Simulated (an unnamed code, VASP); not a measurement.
**Ti2TeSe: VASP beside the unnamed code**

```xyz
4
Lattice="3.4823 0.0000 0.0000 -1.7412 3.0158 0.0000 0.0000 0.0000 7.1640" Properties=species:S:1:pos:R:3 pbc="T T T"
Ti    0.0000    2.0105    1.9869
Ti    1.7412    1.0053    5.1771
Te    0.0000    0.0000    0.0000
Se    0.0000    0.0000    3.5820
```

The cell comes from a database or a generator and needn't be the stable form of this composition.

Alike in both runs: functional PBEsol; k mesh 6 × 6 × 4; occupations gaussian, width 0.1 eV; no spin polarisation.

The unnamed code relaxed the structure, and its values are those at the end. VASP's run is a single point on that final structure, the one shown.

```csv
,VASP,unnamed code
version,VASP 6.6.1,unnamed code
potentials or method,"VASP PAW PBE potentials, release 64 (Ti_sv, Te, Se)","scalar-relativistic, plane waves, PAW"
plane-wave cutoff (eV),520,420
valence electrons in the cell,36,56
```

The unnamed code gave:

* gap on the k mesh at the Fermi level (eV): none
* pressure (GPa): 0.0
* rms of the force components (eV/Å): 0.013

Question: Which values does VASP return?

Answer: gap on the k mesh at the Fermi level (eV): none; pressure (GPa): 0.2; rms of the force components (eV/Å): 0.010.

A gap of «none» marks a metal or a gap that the smearing closes. The functional is the same, so the differences come from potentials, cutoffs and numerics. The two sets of potentials don't hold the same shells in valence.

Caveats: the PAW data sets were made with another functional, which shifts forces and pressure a little (VASP). Spin-orbit coupling is left out, which matters for the levels of Te.
